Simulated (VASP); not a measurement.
These are PW91 GGA, VASP's PBE PAW potentials (set 64) (plane waves; VASP) values and carry that method's errors.

VASP ran on this input.

POSCAR:
```
PbTe
1
    0.0000000000     3.2826087795     3.2826087795
    3.2826087795     0.0000000000     3.2826087795
    3.2826087795     3.2826087795     0.0000000000
Te Pb
1 1
Direct
  0.5000000000   0.5000000000   0.5000000000
  0.0000000000   0.0000000000   0.0000000000
```

KPOINTS:
```
kpoints
0
Gamma
  8 8 8
```

INCAR:
```
LREAL = .FALSE.
LMAXMIX = 4   # l cut-off of mixed one-centre charges
ISMEAR = -5   # tetrahedra, Bloechl
LORBIT = 11
LCHARG = .TRUE.
LASPH = .TRUE.   # aspherical one-centre terms
LWAVE = .FALSE.
SYSTEM = PbTe
ISIF = 2   # forces and stress, cell fixed
NEDOS = 601   # DOS grid
NELM = 100
GGA = 91
ENCUT = 520
PREC = Accurate
ALGO = Normal   # blocked Davidson
EDIFF = 1E-7   # SCF stop (eV)
```

POTCAR, in this order: Te Pb_d (PBE.64 set). Program: vasp_std.

What VASP printed:

**OUTCAR**
```
 ion  position               nearest neighbor table
   1  0.500  0.500  0.500-   2 3.28   2 3.28   2 3.28   2 3.28   2 3.28   2 3.28
   2  0.000  0.000  0.000-   1 3.28   1 3.28   1 3.28   1 3.28   1 3.28   1 3.28
  LATTYP: Found a face centered cubic cell.
 ALAT       =     6.5652175590
 Subroutine PRICEL returns:
 Original cell was already a primitive cell.
 Subroutine GETGRP returns: Found 48 space group operations
The static configuration has the point symmetry O_h .
The dynamic configuration has the point symmetry O_h .
 Subroutine INISYM returns: Found 48 space group operations
 Subroutine IBZKPT returns following result:
 Found     29 irreducible k-points:

 Following reciprocal coordinates:
            Coordinates               Weight
  0.000000  0.000000  0.000000      1.000000
  0.125000  0.000000  0.000000      8.000000
  0.250000  0.000000  0.000000      8.000000
  0.375000  0.000000  0.000000      8.000000
  0.500000  0.000000  0.000000      4.000000
  0.125000  0.125000  0.000000      6.000000
  0.250000  0.125000  0.000000     24.000000
  0.375000  0.125000  0.000000     24.000000
  0.500000  0.125000  0.000000     24.000000
 -0.375000  0.125000  0.000000     24.000000
 -0.250000  0.125000  0.000000     24.000000
 -0.125000  0.125000  0.000000     12.000000
  0.250000  0.250000  0.000000      6.000000
  0.375000  0.250000  0.000000     24.000000
  0.500000  0.250000  0.000000     24.000000
 -0.375000  0.250000  0.000000     24.000000
 -0.250000  0.250000  0.000000     12.000000
  0.375000  0.375000  0.000000      6.000000
  0.500000  0.375000  0.000000     24.000000
 -0.375000  0.375000  0.000000     12.000000
  0.500000  0.500000  0.000000      3.000000
  0.375000  0.250000  0.125000     24.000000
  0.500000  0.250000  0.125000     48.000000
 -0.375000  0.250000  0.125000     24.000000
  0.500000  0.375000  0.125000     24.000000
 -0.375000  0.375000  0.125000     48.000000
 -0.250000  0.375000  0.125000     24.000000
 -0.375000  0.500000  0.125000     12.000000
 -0.250000  0.500000  0.250000      6.000000
   k-points           NKPTS =     29   k-points in BZ     NKDIM =     29   number of bands    NBANDS=     14
   number of dos      NEDOS =    601   number of ions     NIONS =      2
   total plane-waves  NPLWV =  46656
   dimension x,y,z NGX =    36 NGY =   36 NGZ =   36
   dimension x,y,z NGXF=    72 NGYF=   72 NGZF=   72
   ions per type =               1   1
   PREC   = accura    normal or accurate (medium, high low for compatibility)
   ISTART =      0    job   : 0-new  1-cont  2-samecut
   ICHARG =      2    charge: 1-file 2-atom 10-const
   ISPIN  =      1    spin polarized calculation?
   LNONCOLLINEAR =      F non collinear calculations
   LSORBIT =      F    spin-orbit coupling
   INIWAV =      1    electr: 0-lowe 1-rand  2-diag
   ENCUT  =  520.0 eV  38.22 Ry    6.18 a.u.   8.63  8.63  8.63*2*pi/ulx,y,z
   NELM   =    100;   NELMIN=  2; NELMDL= -5     # of ELM steps
   EDIFF  = 0.1E-06   stopping-criterion for ELM
   LREAL  =      F    real-space projection
   NLSPLINE    = F    spline interpolate recip. space projectors
   LMAXMIX     =    4 max onsite mixed and CHGCAR
   VOSKOWN=      0    Vosko Wilk Nusair interpolation
   EDIFFG = 0.1E-05   stopping-criterion for IOM
   NSW    =      0    number of steps for IOM
   NBLOCK =      1;   KBLOCK =      1    inner block; outer block
   IBRION =     -1    ionic relax: 0-MD 1-quasi-New 2-CG
   NFREE  =      0    steps in history (QN), initial steepest desc. (CG)
   ISIF   =      2    stress and relaxation
   ISYM   =      2    0-nonsym 1-usesym 2-fastsym
   TEIN   =    0.0    initial temperature
   TEBEG  =    0.0;   TEEND  =   0.0 temperature during run
   SMASS  =  -3.00    Nose mass-parameter (am)
...
```

**OSZICAR**
```
       N       E                     dE             d eps       ncg     rms          rms(c)
DAV:   1     0.154377579434E+03    0.15438E+03   -0.91417E+03   812   0.135E+03
DAV:   2     0.400810668542E+01   -0.15037E+03   -0.14783E+03   836   0.333E+02
DAV:   3    -0.745794674943E+01   -0.11466E+02   -0.11430E+02  1064   0.979E+01
DAV:   4    -0.774099620132E+01   -0.28305E+00   -0.28296E+00   950   0.191E+01
DAV:   5    -0.775266924460E+01   -0.11673E-01   -0.11673E-01  1148   0.352E+00    0.299E+00
DAV:   6    -0.759024703746E+01    0.16242E+00   -0.40857E-01  1080   0.608E+00    0.186E+00
DAV:   7    -0.758560662838E+01    0.46404E-02   -0.10032E-01  1012   0.224E+00    0.915E-01
DAV:   8    -0.758734630103E+01   -0.17397E-02   -0.99867E-03   872   0.115E+00    0.122E-01
DAV:   9    -0.758726926434E+01    0.77037E-04   -0.12758E-03  1252   0.375E-01    0.517E-02
DAV:  10    -0.758730707811E+01   -0.37814E-04   -0.11097E-04   848   0.978E-02    0.235E-02
DAV:  11    -0.758731538024E+01   -0.83021E-05   -0.22518E-05   984   0.482E-02    0.593E-03
DAV:  12    -0.758731568011E+01   -0.29987E-06   -0.86548E-07  1016   0.638E-03    0.498E-03
DAV:  13    -0.758731538222E+01    0.29789E-06   -0.23064E-07   886   0.302E-03    0.164E-03
DAV:  14    -0.758731547337E+01   -0.91150E-07   -0.59867E-08   454   0.301E-03
   1 F= -.75873155E+01 E0= -.75873155E+01  d E =0.000000E+00
```

File OUTCAR:
```
------------------------ aborting loop because EDIFF is reached ----------------------------------------
  FORCE on cell =-STRESS in cart. coord.  units (eV):
  Direction    XX          YY          ZZ          XY          YZ          ZX
  --------------------------------------------------------------------------------------
  Total        0.0074507      0.0074507      0.0074507     -0.0000000      0.0000000     -0.0000000
  in kB        0.1687404      0.1687404      0.1687404     -0.0000000      0.0000000     -0.0000000
  external PRESSURE =       0.1687404 kB  Pullay stress =       0.0000000 kB
  volume of cell :       70.74
      direct lattice vectors                 reciprocal lattice vectors
     0.000000000  3.282608779  3.282608779    -0.152317877  0.152317877  0.152317877
     3.282608779  0.000000000  3.282608779     0.152317877 -0.152317877  0.152317877
     3.282608779  3.282608779  0.000000000     0.152317877  0.152317877 -0.152317877
  FREE ENERGIE OF THE ION-ELECTRON SYSTEM (eV)
  ---------------------------------------------------
  free  energy   TOTEN  =        -7.5873154734 eV

  energy  without entropy=       -7.5873154734  energy(sigma->0) =       -7.58731547

 total charge

# of ion       s       p       d       tot
------------------------------------------
    1        1.378   1.991   0.015   3.384
    2        1.464   0.556   9.833  11.852
--------------------------------------------------
tot          2.842   2.547   9.848  15.237
```
(Selected blocks of OUTCAR.)

The compound is PbTe in the rock salt structure. It was relaxed first.
